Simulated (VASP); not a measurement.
OSZICAR of a VASP run on CdSiP$_{2}$ (space group I-42d):

**OSZICAR**
```
       N       E                     dE             d eps       ncg     rms          rms(c)
DAV:   1     0.207817952253E+03    0.20782E+03   -0.18144E+04  1892   0.977E+02
DAV:   2    -0.233341654911E+02   -0.23115E+03   -0.22622E+03  2078   0.261E+02
DAV:   3    -0.348699079810E+02   -0.11536E+02   -0.11479E+02  2282   0.581E+01
DAV:   4    -0.350250556398E+02   -0.15515E+00   -0.15493E+00  2175   0.680E+00
DAV:   5    -0.350286742640E+02   -0.36186E-02   -0.36170E-02  2300   0.889E-01    0.189E+01
DAV:   6    -0.334664303229E+02    0.15622E+01   -0.40916E+00  2236   0.240E+01    0.137E+01
DAV:   7    -0.333384504808E+02    0.12798E+00   -0.21428E+00  2182   0.747E+00    0.498E+00
DAV:   8    -0.333232119439E+02    0.15239E-01   -0.19862E-01  2147   0.481E+00    0.131E+00
DAV:   9    -0.333220461806E+02    0.11658E-02   -0.22838E-02  2266   0.177E+00    0.357E-01
DAV:  10    -0.333219111132E+02    0.13507E-03   -0.32867E-03  2140   0.415E-01    0.946E-02
DAV:  11    -0.333220411711E+02   -0.13006E-03   -0.97301E-04  2269   0.265E-01    0.752E-02
DAV:  12    -0.333220240360E+02    0.17135E-04   -0.22907E-04  2171   0.176E-01    0.434E-02
DAV:  13    -0.333220410069E+02   -0.16971E-04   -0.26766E-05  2203   0.436E-02    0.230E-02
DAV:  14    -0.333220387061E+02    0.23008E-05   -0.11397E-05  2197   0.413E-02    0.303E-03
DAV:  15    -0.333220389219E+02   -0.21588E-06   -0.21299E-06  1364   0.108E-02
   1 F= -.33322039E+02 E0= -.33322006E+02  d E =-.648474E-04
```

Task: Which electronic solver shows in the log?

Result: It is blocked Davidson (ALGO = Normal, or the opening steps of other solvers). The INCAR had ALGO = Normal.

Task: Can the final energy be trusted as converged?

Result: The electronic loop converged, as the last energy change is below EDIFF; this does not test the cutoff or k-mesh. It ran with EDIFF = 1E-6, NELM = 100 (PBE GGA, plane waves, VASP's PBE PAW potentials (set 64)).

The structure was generated: CdSiP2 was put into an ordered model structure, which need not be its known phase. The cell was not relaxed at this level: before this static run the generated lattice was scaled by 0.98, which makes its volume 5.9 % smaller.
